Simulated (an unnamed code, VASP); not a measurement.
## Mg3SbAs in VASP and in the unnamed code

```
Sb As Mg
1.0
     5.31376    0.00000    0.00000
     0.00000    5.31376    0.00000
     0.00000    0.00000    5.31376
Sb As Mg
1 1 3
Direct
  0.00000 0.00000 0.00000
  0.50000 0.50000 0.50000
  0.50000 0.50000 0.00000
  0.50000 0.00000 0.50000
  0.00000 0.50000 0.50000
```

The cell comes from a database or a generator and needn't be the stable form of this composition.

Alike in both runs: task single point; functional LDA; k mesh 4 × 4 × 4; occupations gaussian, width 0.05 eV; no spin polarisation.

|  | VASP | unnamed code |
| --- | --- | --- |
| version | VASP 6.6.1 | unnamed code |
| potentials or method | VASP PAW LDA potentials, release 64 (Sb, As, Mg) | scalar-relativistic, plane waves, PAW |
| plane-wave cutoff (eV) | 520 | 420 |
| valence electrons in the cell | 16 | 60 |

```csv
,VASP,unnamed code,unnamed code less VASP
gap on the k mesh at the Fermi level (eV),0.01,none,-
pressure (GPa),-7.5,-7.3,+0.12
```

A gap of «none» marks a metal or a gap that the smearing closes. The two sets of potentials don't hold the same shells in valence.

Caveats: spin-orbit coupling is left out, which moves the levels of the heavy elements. A k mesh can miss the band edges.

Time and hardware:

|  | VASP | unnamed code |
| --- | --- | --- |
| wall time | not given | 6.1 s |
| run on | 1 core | 1 thread |
| processor | Intel Xeon 6975P-C (Granite Rapids) | not recorded |
| launch command | `mpirun -np 1 vasp_std > vasp.out` | `dft run input.yaml --threads 1 --pin off --max-ram 1228MiB --backend cpu --events-out ev --progress --plain --runs-dir out` |

Each run was timed once on a shared host, so it is rough. A time includes anything else that the run computed. The unnamed code was a development build. These times show the scale of the cost.
